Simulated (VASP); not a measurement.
# BiAs: what each functional gives, and what it costs, part 2 of 9

Wanted: bands and gap of BiAs from one functional after another. The cell is invented: it takes the structure of a Materials Project entry for AsP (space group 160 there), with some of its atoms replaced by other elements, volume scaled by an estimate. It may not be a known or stable phase. LASPH is on for some levels and off for others; the table marks which.

VASP 6.6.1, plane waves and PAW; the level of theory is named at each step.

So far. Step 2 (Rough relaxation of the start cell): It ends with a largest force of 0.013 eV/Å and a pressure of -0.09 GPa. Step 3 (Second relaxation): It ends with a largest force of 0.037 eV/Å and a pressure of -0.11 GPa. The relaxed cell has a = 4.253, c = 11.048 Å (conventional setting).

**4. Bands with PBE, k 4×4×4**

Level of this step: PBE; plane waves and PAW (Bi_d, As); invented cell (VASP).

Levels along the symmetry lines show where the bands peak and cross; KPOINTS_OPT computes them in the converged potential.

File INCAR:

```
SYSTEM = BiAs
PREC = Accurate
ENCUT = 400
EDIFF = 1E-06
NELM = 100
ISMEAR = 0
SIGMA = 0.02
LREAL = .FALSE.
ALGO = Normal
GGA = PE
NBANDS = 22
LORBIT = 11
LWAVE = .FALSE.
LCHARG = .FALSE.
KPAR = 4
```

File POSCAR:

```
BiAs
1.0
    2.1264006924      1.2276782936      3.6825905750
   -2.1264006924      1.2276782936      3.6825905750
    0.0000000000     -2.4553565871      3.6825905750
Bi As
1 1
Direct
    0.2317986543      0.2317986543      0.2317986543
    0.7682013457      0.7682013457      0.7682013457
```

File KPOINTS:

```
Automatic mesh
0
Gamma
4 4 4
0 0 0
```

File KPOINTS_OPT:

```
Line mode
16
Line-mode
Reciprocal
  0.00000000   0.00000000   0.00000000 GAMMA
  0.50000000   0.00000000   0.00000000 L

  0.50000000   0.00000000   0.00000000 L
  0.50000000   0.24075861  -0.24075861 B1

  0.75924139   0.50000000   0.24075861 B
  0.50000000   0.50000000   0.50000000 Z

  0.50000000   0.50000000   0.50000000 Z
  0.00000000   0.00000000   0.00000000 GAMMA

  0.00000000   0.00000000   0.00000000 GAMMA
  0.37037930   0.00000000  -0.37037930 X

  0.62962070   0.37037930   0.00000000 Q
  0.50000000   0.50000000   0.00000000 F

  0.50000000   0.50000000   0.00000000 F
  0.62962070   0.62962070   0.24075861 P1

  0.62962070   0.62962070   0.24075861 P1
  0.50000000   0.50000000   0.50000000 Z

  0.50000000   0.00000000   0.00000000 L
  0.75924139   0.37037930   0.37037930 P
```

The projector-augmented-wave data sets are Bi_d and As (PBE family, release 64).

Run with:

```sh
$ mpirun -np 4 vasp_std
```

Numbers of over 12 decimals in the logs are rounded to 6 here.

Output:

```text
[... set-up lines as in an earlier step ...]
 entering main loop
       N       E                     dE             d eps       ncg     rms          rms(c)
DAV:   1     0.162594285728E+03    0.16259E+03   -0.83439E+03   584   0.810E+02
DAV:   2     0.474452163809E+01   -0.15785E+03   -0.15069E+03   592   0.268E+02
DAV:   3    -0.848072646443E+01   -0.13225E+02   -0.13147E+02   686   0.775E+01
DAV:   4    -0.882189601310E+01   -0.34117E+00   -0.34100E+00   680   0.134E+01
DAV:   5    -0.883407876393E+01   -0.12183E-01   -0.12182E-01   788   0.253E+00    0.227E+00
DAV:   6    -0.867382034455E+01    0.16026E+00   -0.48706E-01   912   0.310E+00    0.122E+00
DAV:   7    -0.867510167931E+01   -0.12813E-02   -0.49495E-02   716   0.882E-01    0.580E-01
DAV:   8    -0.867558859880E+01   -0.48692E-03   -0.46267E-03   724   0.438E-01    0.914E-02
DAV:   9    -0.867561661268E+01   -0.28014E-04   -0.90587E-04   780   0.161E-01    0.536E-02
DAV:  10    -0.867562752056E+01   -0.10908E-04   -0.11380E-04   722   0.487E-02    0.236E-02
DAV:  11    -0.867563089059E+01   -0.33700E-05   -0.24589E-05   752   0.261E-02    0.109E-02
DAV:  12    -0.867563073186E+01    0.15873E-06   -0.33278E-06   686   0.944E-03
   1 F= -.86756307E+01 E0= -.86756307E+01  d E =-.117149E-11
 Start KPOINTS_OPT (optional k-point list driver)
k-point batch [1-13\144]
       N       E                     dE             ncg
DAV:   1     0.484809843088E+02   -0.26200E+04      572
DAV:   2    -0.198859544134E+04   -0.20371E+04      632
DAV:   3    -0.215742397577E+04   -0.16883E+03      674
DAV:   4    -0.216146929334E+04   -0.40453E+01      704
DAV:   5    -0.216161361761E+04   -0.14432E+00      786
DAV:   6    -0.216162080658E+04   -0.71890E-02      778
DAV:   7    -0.216162088242E+04   -0.75836E-04      824
DAV:   8    -0.216162088332E+04   -0.90572E-06      546
[...]
k-point batch [144-144\144]
       N       E                     dE             ncg
DAV:   1     0.663960790073E+04   -0.55625E+03       44
DAV:   2     0.648647608396E+04   -0.15313E+03       52
DAV:   3     0.647379523168E+04   -0.12681E+02       50
DAV:   4     0.647347536993E+04   -0.31986E+00       56
DAV:   5     0.647346511536E+04   -0.10255E-01       56
DAV:   6     0.647346440014E+04   -0.71522E-03       72
DAV:   7     0.647346439705E+04   -0.30871E-05       50
DAV:   8     0.647346439702E+04   -0.39317E-07       40
```

Run time: 48 s. Hardware: 4 MPI ranks of Intel Xeon Platinum 8488C (Sapphire Rapids), shared host; peak memory 0.63 GiB.

OUTCAR, selected parts (step 4):

```text
  LATTYP: Found a trigonal (rhomboedric) cell.
 ALAT       =     4.4260871252
 COS(alpha) =     0.5383844660

The static configuration has the point symmetry C_3v.

 Found     13 irreducible k-points:

   k-points           NKPTS =     13   k-points in BZ     NKDIM =     13   number of bands    NBANDS=     22

   dimension x,y,z NGX =    30 NGY =   30 NGZ =   30
   dimension x,y,z NGXF=    60 NGYF=   60 NGZF=   60

   ENCUT  =  400.0 eV  29.40 Ry    5.42 a.u.   7.22  7.22  7.22*2*pi/ulx,y,z

   NELECT =      20.0000    total number of electrons

 E-fermi :   5.4708

 k-point     1 :       0.0000    0.0000    0.0000
  band No.  band energies     occupation
    ...
      6      -7.8033      2.00000
      7      -1.0398      2.00000
      8       4.0896      2.00000
      9       4.1858      2.00000
     10       4.1858      2.00000
     11       8.2300      0.00000
     12       8.9412      0.00000
     13       8.9412      0.00000
     14      11.9357      0.00000
     15      11.9357      0.00000
    ...

 k-point     2 :       0.2500   -0.0000    0.0000
  band No.  band energies     occupation
    ...
      6      -7.1440      2.00000
      7      -2.5608      2.00000
      8       4.0685      2.00000
      9       4.1104      2.00000
     10       4.6012      2.00000
     11       7.0150      0.00000
     12       7.6135      0.00000
     13       7.7934      0.00000
     14      11.4475      0.00000
     15      12.3334      0.00000
    ...

  Total       -0.0459535     -0.0459535     -0.1425453     -0.0000000     -0.0000000      0.0000000
  in kB       -1.2764235     -1.2764240     -3.9593984     -0.0000000     -0.0000000      0.0000000
  external PRESSURE =      -2.1707486 kB  Pullay stress =       0.0000000 kB

 POSITION                                       TOTAL-FORCE (eV/Angst)
 -----------------------------------------------------------------------------------
      0.00000      0.00000      2.56086         0.000000     -0.000000     -0.174733
      0.00000      0.00000      8.48691         0.000000      0.000000      0.174733
 -----------------------------------------------------------------------------------
    total drift:                                0.000000     -0.000002      0.000009

  FREE ENERGIE OF THE ION-ELECTRON SYSTEM (eV)
  ---------------------------------------------------
  free  energy   TOTEN  =        -8.6756307319 eV

  energy  without entropy=       -8.6756307319  energy(sigma->0) =       -8.67563073

 total charge
# of ion       s       p       d       tot
------------------------------------------
    1        1.562   1.225   9.935  12.722
    2        1.283   1.396   0.023   2.702
--------------------------------------------------
tot          2.844   2.621   9.958  15.424

[... 2 parts as in an earlier step ...]

[... 7 further parts left out ...]
```

Spin-orbit coupling is off here; with elements this heavy it splits and shifts levels by tenths of an eV or more.

Numbers from this step:

```
SCF cycles                        : 12
bands                             : 22
irreducible k-points              : 13
free energy (TOTEN)               : -8.676 eV
Fermi energy                      : 5.471 eV
pressure                          : -0.2171 GPa
least gap on mesh and path        : 0.08010 eV
least direct gap on mesh and path : 0.1816 eV
valence top at k                  : 0.5518, 0.5, 0.4482
conduction bottom at k            : 0.5, 0, 0
least direct gap at k             : 0.5, 0, 0
```

Electronic bands along the path, in eV, zero at the valence-band top; v1 is the highest filled band, c1 the lowest empty one:

```csv
point,v4,v3,v2,v1,c1,c2,c3,c4
Γ,-6.52,-1.39,-1.30,-1.30,2.75,3.46,3.46,6.45
0.53 of the way,-8.21,-1.41,-1.38,-0.83,1.40,2.01,2.21,6.07
L,-10.25,-1.39,-1.35,-0.10,0.08,0.94,1.40,8.35
0.53 of the way,-10.20,-3.70,-2.56,-0.99,1.07,3.41,4.20,6.99
B1,-9.82,-4.31,-4.17,-0.41,1.26,5.11,5.16,7.07
jump to B,-9.82,-4.31,-4.17,-0.41,1.26,5.11,5.16,7.07
0.47 of the way,-9.43,-3.74,-2.85,-0.09,0.83,3.83,4.37,6.88
Z,-9.52,-0.81,-0.81,-0.72,0.99,0.99,1.19,7.75
0.53 of the way,-7.80,-1.15,-1.15,-0.97,1.96,2.24,2.24,5.98
Γ,-6.52,-1.39,-1.30,-1.30,2.75,3.46,3.46,6.45
0.53 of the way,-8.61,-2.92,-0.90,-0.61,0.92,1.32,4.00,5.80
X,-9.88,-4.62,-2.51,-2.48,3.21,3.60,5.36,5.91
jump to Q,-9.88,-4.62,-2.51,-2.48,3.21,3.60,5.36,5.91
0.47 of the way,-9.27,-4.83,-2.89,-2.88,3.03,4.72,5.40,6.50
F,-8.98,-4.88,-3.05,-3.05,2.52,5.40,6.05,6.78
0.53 of the way,-9.18,-4.84,-2.92,-2.80,2.77,4.84,5.66,6.54
P1,-9.51,-4.67,-2.60,-2.30,2.94,3.85,5.49,6.03
0.53 of the way,-9.44,-3.29,-1.67,-1.04,1.78,2.18,3.90,6.84
Z,-9.52,-0.81,-0.81,-0.72,0.99,0.99,1.19,7.75
jump to L,-10.25,-1.39,-1.35,-0.10,0.08,0.94,1.40,8.35
0.53 of the way,-10.01,-3.40,-1.99,-1.49,1.83,2.43,3.73,6.54
P,-9.51,-4.67,-2.60,-2.30,2.94,3.85,5.49,6.03
```

Of the projections kept (Bi, As), the largest for each band there; the rest of the weight can lie on other orbitals:

```csv
point,v4,v3,v2,v1,c1,c2,c3,c4
Γ,As 0.51,As 0.59,As 0.59,As 0.59,Bi 0.68,Bi 0.69,Bi 0.69,Bi 0.60
L,As 0.65,As 0.57,As 0.58,As 0.67,Bi 0.70,Bi 0.68,Bi 0.67,As 0.69
B1,As 0.67,Bi 0.54,Bi 0.54,As 0.61,Bi 0.69,As 0.66,As 0.63,Bi 0.72
B,As 0.67,Bi 0.54,Bi 0.54,As 0.61,Bi 0.69,As 0.66,As 0.63,Bi 0.72
Z,As 0.53,As 0.65,As 0.65,Bi 0.51,Bi 0.75,Bi 0.75,Bi 0.50,As 0.56
Γ,As 0.51,As 0.59,As 0.59,As 0.59,Bi 0.68,Bi 0.69,Bi 0.69,Bi 0.60
```

The electronic bands as a text plot (rows in eV, shown from -8.0 to 6.1 only; labels by their first letter):

```
    5.8 | ++++                    ++   ++ ++  ++ ++++ ++       ++
    5.2 |            ++++                +   + +++++ + +       +
    4.6 |            +  +++                 +   +   +
    4.0 |           +     +               ++   +     +  +
    3.4 |++        ++      +        ++++++     ++     +  +    + +
    2.9 |+++      +        +       +++++      +  + +++++       ++
    2.3 |  +++     +        +    +++   ++    +    +     + +  +++
    1.7 |   +++++++         ++  ++       ++ +            +  +++
    1.1 |     +++++++++++++  +++         +++              ++++
    0.5 |      +           +++                            + +
   -0.1 |       ++      *****                             *
   -0.7 |   ****     ***     *****       ***             * **
   -1.3 |************       **  *********  **           *** ***
   -1.8 |          *        *          **   **        *** * ****
   -2.4 |         * *      *             **   **     ***     * **
   -3.0 |          *      **               *    *****    *
   -3.6 |           ***  **                 *           *     *
   -4.2 |            *****                   **        *       *
   -4.8 |                                      ********         *
   -5.4 |
   -5.9 |
   -6.5 |**                         ***
   -7.1 |  *                       *   **
   -7.7 |   *                     *      *
         Γ      L     B|B     Z      Γ        X|Q F  P    Z|L   P
```

Force by atom:

```csv
atom,x (eV/Å),y (eV/Å),z (eV/Å),size
Bi1,0.000,0.000,-0.175,0.175
As2,0.000,0.000,0.175,0.175
```

The gap is 0.08 eV, indirect.

**5. Bands with LDA, k 4×4×4**

This step: LDA; plane waves and PAW (Bi_d, As); invented cell (VASP 6.6.1).

LDA, the lowest rung, knows the local density alone.

Edit INCAR of step 4 so:

```diff
@@ -9,3 +9,3 @@
 ALGO = Normal
-GGA = PE
+GGA = CA
 NBANDS = 22
```

POSCAR is that of step 4.

KPOINTS is that of step 4.

KPOINTS_OPT is that of step 4.

Run with:

```sh
$ mpirun -np 4 vasp_std
```

Output:

```text
[banner, memory and clock lines left out]
running    4 mpi-ranks, on    1 nodes
 distrk:  each k-point on    1 cores,    4 groups
 distr:  one band on    1 cores,    1 groups

 POSCAR found type information on POSCAR BiAs
 POSCAR found :  2 types and       2 ions
|                                                                             |
|               ----> ADVICE to this user running VASP <----                  |
|                                                                             |
|     You enforced a specific xc type in the INCAR file but a different       |
|     [... a line on the potential file left out ...]
|     I HOPE YOU KNOW WHAT YOU ARE DOING!                                     |
|                                                                             |

 LDA part: xc-table for (Slater(with rela. corr.)+CA(PZ))
 , standard interpolation
 POSCAR, INCAR and KPOINTS ok, starting setup
 FFT: planning ... GRIDC
 FFT: planning ... GRID_SOFT
 FFT: planning ... GRID
 WAVECAR not read
 entering main loop
       N       E                     dE             d eps       ncg     rms          rms(c)
DAV:   1     0.161582542242E+03    0.16158E+03   -0.83160E+03   584   0.808E+02
DAV:   2     0.326491622670E+01   -0.15832E+03   -0.15107E+03   592   0.267E+02
DAV:   3    -0.990150736631E+01   -0.13166E+02   -0.13087E+02   680   0.773E+01
DAV:   4    -0.102417236510E+02   -0.34022E+00   -0.34004E+00   686   0.134E+01
DAV:   5    -0.102540010117E+02   -0.12277E-01   -0.12277E-01   788   0.253E+00    0.226E+00
DAV:   6    -0.100531357802E+02    0.20087E+00   -0.61811E-01   904   0.413E+00    0.120E+00
DAV:   7    -0.100503147838E+02    0.28210E-02   -0.54283E-02   722   0.101E+00    0.573E-01
DAV:   8    -0.100479031627E+02    0.24116E-02   -0.51019E-03   740   0.297E-01    0.104E-01
DAV:   9    -0.100477402439E+02    0.16292E-03   -0.11834E-03   778   0.146E-01    0.439E-02
DAV:  10    -0.100477433656E+02   -0.31217E-05   -0.89543E-05   714   0.538E-02    0.191E-02
DAV:  11    -0.100477426860E+02    0.67962E-06   -0.16710E-05   812   0.301E-02    0.617E-03
DAV:  12    -0.100477427292E+02   -0.43230E-07   -0.17531E-06   590   0.864E-03
   1 F= -.10047743E+02 E0= -.10047743E+02  d E =-.414281E-08
 Start KPOINTS_OPT (optional k-point list driver)
k-point batch [1-13\144]
       N       E                     dE             ncg
DAV:   1    -0.459381087190E+00   -0.26690E+04      572
DAV:   2    -0.204445744041E+04   -0.20440E+04      632
DAV:   3    -0.221336398579E+04   -0.16891E+03      674
DAV:   4    -0.221744585395E+04   -0.40819E+01      698
DAV:   5    -0.221759625394E+04   -0.15040E+00      794
DAV:   6    -0.221760310162E+04   -0.68477E-02      770
DAV:   7    -0.221760318412E+04   -0.82496E-04      832
DAV:   8    -0.221760318508E+04   -0.96343E-06      530
[...]
k-point batch [144-144\144]
       N       E                     dE             ncg
DAV:   1     0.663568332245E+04   -0.56018E+03       44
DAV:   2     0.648213233787E+04   -0.15355E+03       52
DAV:   3     0.646946276565E+04   -0.12670E+02       50
DAV:   4     0.646914224427E+04   -0.32052E+00       56
DAV:   5     0.646913173812E+04   -0.10506E-01       56
DAV:   6     0.646913098603E+04   -0.75209E-03       72
DAV:   7     0.646913098268E+04   -0.33555E-05       50
DAV:   8     0.646913098264E+04   -0.42754E-07       40
```

It took 46 s on 4 MPI ranks; peak memory 0.63 GiB.

From OUTCAR (step 5):

```text
   NELECT =      20.0000    total number of electrons

 E-fermi :   5.1449

 k-point     1 :       0.0000    0.0000    0.0000
  band No.  band energies     occupation
    ...
      6      -8.1254      2.00000
      7      -1.3886      2.00000
      8       3.7857      2.00000
      9       3.8894      2.00000
     10       3.8894      2.00000
     11       7.9030      0.00000
     12       8.6038      0.00000
     13       8.6038      0.00000
     14      11.6466      0.00000
     15      11.6466      0.00000
    ...

  Total       -1.4349643     -1.4349649     -1.5235204      0.0000000     -0.0000000      0.0000000
  in kB      -39.8581653    -39.8581836    -42.3179360      0.0000000     -0.0000000      0.0000000
  external PRESSURE =     -40.6780949 kB  Pullay stress =       0.0000000 kB

 POSITION                                       TOTAL-FORCE (eV/Angst)
 -----------------------------------------------------------------------------------
      0.00000      0.00000      2.56086         0.000000     -0.000000     -0.300979
      0.00000      0.00000      8.48691         0.000000      0.000000      0.300979
 -----------------------------------------------------------------------------------
    total drift:                                0.000000     -0.000002      0.000026

  FREE ENERGIE OF THE ION-ELECTRON SYSTEM (eV)
  ---------------------------------------------------
  free  energy   TOTEN  =       -10.0477427292 eV

  energy  without entropy=      -10.0477427251  energy(sigma->0) =      -10.04774273

[... 8 parts as in an earlier step ...]

[... 9 further parts left out ...]
```

The PAW data sets were made with PBE, though LDA sets exist; this is a small mismatch. At this level the cell is under a tension of 4.1 GPa, so at these settings it is away from equilibrium.

This step gave:

```yaml
free_energy_toten: -10.05 eV
fermi_energy: 5.145 eV
pressure: -4.068 GPa
least_gap_on_mesh_and_path: 0.03020 eV
least_direct_gap_on_mesh_and_path: 0.1412 eV
```

The electronic bands at the labelled points (eV, zero at the valence-band top; v1 is the highest filled band, c1 the lowest empty one):

```csv
point,v4,v3,v2,v1,c1,c2,c3,c4
Γ,-6.57,-1.40,-1.30,-1.30,2.72,3.42,3.42,6.46
0.53 of the way,-8.25,-1.42,-1.37,-0.85,1.37,1.97,2.17,6.04
L,-10.28,-1.38,-1.35,-0.11,0.03,0.90,1.36,8.29
0.53 of the way,-10.22,-3.71,-2.58,-0.99,1.02,3.37,4.17,6.97
B1,-9.84,-4.32,-4.19,-0.40,1.21,5.07,5.13,7.03
jump to B,-9.84,-4.32,-4.19,-0.40,1.21,5.07,5.13,7.03
0.47 of the way,-9.46,-3.75,-2.86,-0.08,0.78,3.79,4.34,6.86
Z,-9.55,-0.80,-0.80,-0.77,0.96,0.96,1.17,7.70
0.53 of the way,-7.85,-1.15,-1.15,-0.99,1.93,2.21,2.21,5.96
Γ,-6.57,-1.40,-1.30,-1.30,2.72,3.42,3.42,6.46
0.53 of the way,-8.65,-2.93,-0.90,-0.61,0.87,1.28,3.96,5.78
X,-9.91,-4.64,-2.52,-2.49,3.18,3.55,5.35,5.86
jump to Q,-9.91,-4.64,-2.52,-2.49,3.18,3.55,5.35,5.86
0.47 of the way,-9.30,-4.85,-2.90,-2.89,3.01,4.66,5.36,6.43
F,-9.02,-4.90,-3.06,-3.06,2.51,5.34,5.99,6.70
0.53 of the way,-9.21,-4.86,-2.92,-2.82,2.75,4.79,5.61,6.47
P1,-9.54,-4.69,-2.60,-2.32,2.91,3.81,5.45,5.97
0.53 of the way,-9.48,-3.30,-1.67,-1.06,1.75,2.16,3.87,6.81
Z,-9.55,-0.80,-0.80,-0.77,0.96,0.96,1.17,7.70
jump to L,-10.28,-1.38,-1.35,-0.11,0.03,0.90,1.36,8.29
0.53 of the way,-10.04,-3.42,-2.00,-1.51,1.80,2.40,3.70,6.51
P,-9.54,-4.69,-2.60,-2.32,2.91,3.81,5.45,5.97
```

Of the projections kept (Bi, As), the largest for each band there; the rest of the weight can lie on other orbitals:

```csv
point,v4,v3,v2,v1,c1,c2,c3,c4
Γ,As 0.52,As 0.59,As 0.59,As 0.59,Bi 0.67,Bi 0.69,Bi 0.69,Bi 0.61
L,As 0.66,As 0.57,As 0.57,As 0.66,Bi 0.66,Bi 0.67,Bi 0.66,As 0.69
B1,As 0.69,Bi 0.54,Bi 0.54,As 0.61,Bi 0.68,As 0.67,As 0.63,Bi 0.72
B,As 0.69,Bi 0.54,Bi 0.54,As 0.61,Bi 0.68,As 0.67,As 0.63,Bi 0.72
Z,As 0.53,As 0.65,As 0.65,Bi 0.52,Bi 0.75,Bi 0.75,As 0.51,As 0.56
Γ,As 0.52,As 0.59,As 0.59,As 0.59,Bi 0.67,Bi 0.69,Bi 0.69,Bi 0.61
```

The electronic bands as a text plot (rows in eV, shown from -8.0 to 6.0 only; labels by their first letter):

```
    5.7 | +++                     ++   ++++   ++ ++++ ++       ++
    5.2 |            ++++                    + +++++ + +       +
    4.6 |            +   ++                 +   +   +
    4.0 |           +     +               ++   +     +  +     +
    3.4 |++        ++      +        ++++++     ++     +  +      +
    2.8 |+++      +        +       +++++      +  + +++++       ++
    2.2 |  +++     +        +    +++   ++    +    +     + +  +++
    1.6 |   +++++++         ++  ++       ++ +            +  +++
    1.1 |     +++++++++++++  +++         +++              ++++
    0.5 |      +           +++                            + +
   -0.1 |       ++      *****                             *
   -0.7 |   ****     ***     *****       ***             * **
   -1.3 |************       **  *********  **           *** ***
   -1.9 |          *        *          **    *        *** * ****
   -2.4 |         * *      *             **   **     ***     * **
   -3.0 |          *      **               *    *****    *
   -3.6 |           ***  **                 *           *     *
   -4.2 |            *****                   **        *       *
   -4.8 |                                      ********         *
   -5.4 |
   -6.0 |
   -6.5 |*                          ***
   -7.1 | **                       *   **
   -7.7 |   *                     *      *
         Γ      L     B|B     Z      Γ        X|Q F  P    Z|L   P
```

Force by atom:

```csv
atom,x (eV/Å),y (eV/Å),z (eV/Å),size
Bi1,0.000,0.000,-0.301,0.301
As2,0.000,0.000,0.301,0.301
```

The gap is 0.03 eV, indirect. Against PBE that is -0.05 eV; the cost is about the same.

(Part 2 of 9 ends here.)

[Lines on the potential files, build, host, timing and source positions are cut from VASP's logs without a mark.]

[Logs are printed without paths, hosts, clocks, repeated set-up lines and the standing remarks that a program may print on its own settings, such as how far it seeks lower states.]

[Hosts, paths, dates, database ids (printed as entryN), source tags and the programs' standing remarks are cut or masked in the printed files.]

[A measured line is paired with the nearest computed mode of its activity, which favours agreement.]

[In band tables of VASP the shares of atoms and orbitals are scaled to a sum of 1 inside the atoms' spheres.]
